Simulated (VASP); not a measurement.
Method: LDA (Ceperley-Alder, Perdew-Zunger) + U (Dudarev), VASP's LDA PAW potentials (set 64) (plane waves; VASP).

VASP ran on this input.

**INCAR**
```
# general
SYSTEM  =FeBiO3
PREC    =Accurate
ENCUT   =240
LREAL   =.False.
LASPH   =.True.

# electronic loop
EDIFF   =1E-6
NELM    =100
ALGO    =Normal
LMAXMIX =4

# smearing
ISMEAR  =-1
SIGMA   =0.02

# spin
ISPIN   =2

# DFT+U
LDAU    =.True.
LDAUTYPE=2
LDAUL   =2 -1 -1
LDAUU   =5.3 0 0
LDAUJ   =0 0 0

# ions
ISIF    =2

# output
LWAVE   =.False.
LCHARG  =.False.
LORBIT  =11
```

File POSCAR:
```
FeBiO3
1
    2.7075640000     1.5632130000     4.4922310000
   -2.7075640000     1.5632130000     4.4922310000
    0.0000000000    -3.1264260000     4.4922310000
Fe Bi O
2 2 6
Direct
  0.2233400000   0.2233400000   0.2233400000
  0.7233400000   0.7233400000   0.7233400000
  0.4989330000   0.4989330000   0.4989330000
  0.9989330000   0.9989330000   0.9989330000
  0.0361500000   0.8848300000   0.4336800000
  0.4336800000   0.0361500000   0.8848300000
  0.8848300000   0.4336800000   0.0361500000
  0.9336800000   0.3848300000   0.5361500000
  0.3848300000   0.5361500000   0.9336800000
  0.5361500000   0.9336800000   0.3848300000
```

KPOINTS:
```
Automatic mesh
0
Gamma
3 3 3
0 0 0
```

POTCAR, in this order: Fe Bi_d O (LDA.64 set). Program: vasp_std. The INCAR's line for the spin-polarised start is left out here.

At this cut-off the stress carries a Pulay error, which pulls relaxed volumes low. The run has a spin-polarised start. Other spin orders were not tried in this run. BiFeO3 is an antiferromagnet, so the ferromagnetic order the run ends in is not its ground-state order.

Estimate the energy per atom (σ→0), cell moment, pressure.

```yaml
energy per atom (σ→0): -685.2 kJ/mol of atoms
cell_moment: 10.00 μB
pressure: -89.01 GPa
```

OSZICAR:
```
...
DAV:  11    -0.710156878675E+02    0.29563E-02   -0.18691E-02  1391   0.158E+00    0.487E-01
DAV:  12    -0.710156653466E+02    0.22521E-04   -0.10224E-02  1609   0.722E-01    0.161E-01
DAV:  13    -0.710158409190E+02   -0.17557E-03   -0.13055E-03  1478   0.196E-01    0.132E-01
DAV:  14    -0.710157692104E+02    0.71709E-04   -0.42278E-04  1753   0.226E-01    0.595E-02
DAV:  15    -0.710157854018E+02   -0.16191E-04   -0.90079E-05  1672   0.765E-02    0.183E-02
DAV:  16    -0.710157850234E+02    0.37839E-06   -0.18943E-05  1494   0.304E-02    0.880E-03
DAV:  17    -0.710157842929E+02    0.73054E-06   -0.28636E-06   981   0.204E-02
   1 F= -.71015784E+02 E0= -.71015784E+02  d E =-.247466E-11  mag=    10.0000
```

The structure comes from a computed database's FeBiO3 entry; how it stands against other phases isn't given here. The cell was not relaxed at this level: its lattice is the entry's scaled by 0.985, which makes the volume 4.4 % smaller. The k-mesh is coarse (spacing up to 0.47 per Å, 2π included), so the numbers may not be converged in it. The run is one of a series of settings (ENCUT = 240 against the base run), some of them coarse on purpose. At 240 eV the basis is far too small for oxygen: the large negative pressure is mostly Pulay error, not a real tension in this compressed cell, and the energy isn't converged either.
